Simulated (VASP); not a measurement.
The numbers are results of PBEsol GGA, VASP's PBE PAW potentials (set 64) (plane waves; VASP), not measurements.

VASP ran on this input.

**KPOINTS**
```
Automatic mesh
0
Gamma
8 8 8
0 0 0
```

### POSCAR
```
NaCl
1
    0.0000000000     2.7959927569     2.7959927569
    2.7959927569     0.0000000000     2.7959927569
    2.7959927569     2.7959927569     0.0000000000
Na Cl
1 1
Direct
  0.0000000000   0.0000000000   0.0000000000
  0.5178827359   0.5178827359   0.4821172641
```

**INCAR**
```
# general
SYSTEM=NaCl
PREC  =Accurate
ENCUT =480
LREAL =.FALSE.   # projection in real space or not
LASPH =.TRUE.   # aspherical one-centre terms

# electronic loop
EDIFF =1E-7
NELM  =100   # most electronic steps
ALGO  =Normal

# smearing
ISMEAR=0   # Gaussian
SIGMA =0.05   # width (eV)

# functional
GGA   =PS

# ions
ISIF  =2   # forces and stress, cell fixed

# output
LWAVE =.FALSE.
LCHARG=.FALSE.
```

POTCAR, in this order: Na_pv Cl (PBE.64 set). Program: vasp_std.

Output

**OSZICAR**
```
       N       E                     dE             d eps       ncg     rms          rms(c)
DAV:   1     0.935041085650E+02    0.93504E+02   -0.72532E+03  1301   0.123E+03
DAV:   2     0.387690672518E+00   -0.93116E+02   -0.86702E+02  1485   0.279E+02
DAV:   3    -0.700164963266E+01   -0.73893E+01   -0.73432E+01  1559   0.792E+01
DAV:   4    -0.714929257179E+01   -0.14764E+00   -0.14751E+00  1515   0.125E+01
DAV:   5    -0.715269167144E+01   -0.33991E-02   -0.33989E-02  1733   0.181E+00    0.192E+00
DAV:   6    -0.699777786578E+01    0.15491E+00   -0.30618E-01  1542   0.450E+00    0.140E+00
DAV:   7    -0.698695492659E+01    0.10823E-01   -0.69172E-02  1784   0.206E+00    0.923E-01
DAV:   8    -0.699036322805E+01   -0.34083E-02   -0.71535E-03  1373   0.962E-01    0.225E-01
DAV:   9    -0.699030569845E+01    0.57530E-04   -0.18062E-04  1595   0.130E-01    0.128E-01
DAV:  10    -0.699038033134E+01   -0.74633E-04   -0.22850E-04  1376   0.116E-01    0.442E-02
DAV:  11    -0.699037245731E+01    0.78740E-05   -0.16156E-05  1562   0.340E-02    0.141E-02
DAV:  12    -0.699037179939E+01    0.65792E-06   -0.19540E-06  1403   0.104E-02    0.180E-03
DAV:  13    -0.699037189355E+01   -0.94166E-07   -0.13934E-07  1442   0.323E-03
   1 F= -.69903719E+01 E0= -.69903719E+01  d E =-.481458E-14
```

### OUTCAR
```
------------------------ aborting loop because EDIFF is reached ----------------------------------------
  FORCE on cell =-STRESS in cart. coord.  units (eV):
  Direction    XX          YY          ZZ          XY          YZ          ZX
  --------------------------------------------------------------------------------------
  Total        0.0209944      0.0209944      0.1404244      0.0000000      0.0000000      0.0000000
  in kB        0.7694422      0.7694422      5.1465378      0.0000000      0.0000000      0.0000000
  external PRESSURE =       2.2284741 kB  Pullay stress =       0.0000000 kB
  volume of cell :       43.72
      direct lattice vectors                 reciprocal lattice vectors
     0.000000000  2.795992757  2.795992757    -0.178827359  0.178827359  0.178827359
     2.795992757  0.000000000  2.795992757     0.178827359 -0.178827359  0.178827359
     2.795992757  2.795992757  0.000000000     0.178827359  0.178827359 -0.178827359
 POSITION                                       TOTAL-FORCE (eV/Angst)
 -----------------------------------------------------------------------------------
      0.00000      0.00000      0.00000         0.000000      0.000000      0.155432
      2.79599      2.79599      2.89599         0.000000      0.000000     -0.155432
 -----------------------------------------------------------------------------------
    total drift:                               -0.000000     -0.000000      0.000060
  FREE ENERGIE OF THE ION-ELECTRON SYSTEM (eV)
  ---------------------------------------------------
  free  energy   TOTEN  =        -6.9903718936 eV

  energy  without entropy=       -6.9903718936  energy(sigma->0) =       -6.99037189
```
(Selected blocks of OUTCAR.)

### OUTCAR
```
 val. band max:       -0.6361735088   @ k =   0.0000   0.0000   0.0000

 cond. band min:       4.3915483395   @ k =   0.0000   0.0000   0.0000


 Fermi energy:        -0.3908054595

 k-point     1 :       0.0000    0.0000    0.0000
  band No.  band energies     occupation
      1     -21.2368      2.00000
      2     -21.2358      2.00000
      3     -21.2358      2.00000
      4     -13.3404      2.00000
      5      -0.6396      2.00000
      6      -0.6362      2.00000
      7      -0.6362      2.00000
      8       4.3915      0.00000
      9      10.3907      0.00000
     10      10.3907      0.00000
     11      10.3928      0.00000

 k-point     2 :       0.1250    0.0000    0.0000
  band No.  band energies     occupation
      1     -21.2414      2.00000
      2     -21.2367      2.00000
      3     -21.2362      2.00000
      4     -13.2885      2.00000
      5      -1.0337      2.00000
      6      -0.6819      2.00000
      7      -0.6799      2.00000
      8       4.9062      0.00000
      9       9.8234      0.00000
     10      10.5903      0.00000
     11      10.5918      0.00000

 k-point     3 :       0.2500    0.0000    0.0000
  band No.  band energies     occupation
      1     -21.2538      2.00000
      2     -21.2377      2.00000
      3     -21.2371      2.00000
      4     -13.1595      2.00000
      5      -1.8089      2.00000
      6      -0.7839      2.00000
      7      -0.7819      2.00000
      8       5.8844      0.00000
      9       9.2778      0.00000
     10      10.7011      0.00000
     11      10.7075      0.00000

 k-point     4 :       0.3750    0.0000    0.0000
  band No.  band energies     occupation
      1     -21.2660      2.00000
      2     -21.2385      2.00000
      3     -21.2380      2.00000
      4     -13.0246      2.00000
      5      -2.4465      2.00000
      6      -0.8812      2.00000
      7      -0.8794      2.00000
      8       6.4138      0.00000
      9       9.6062      0.00000
...
```

The compound is NaCl in the rock salt structure. This cell was strained or had an atom moved on purpose.
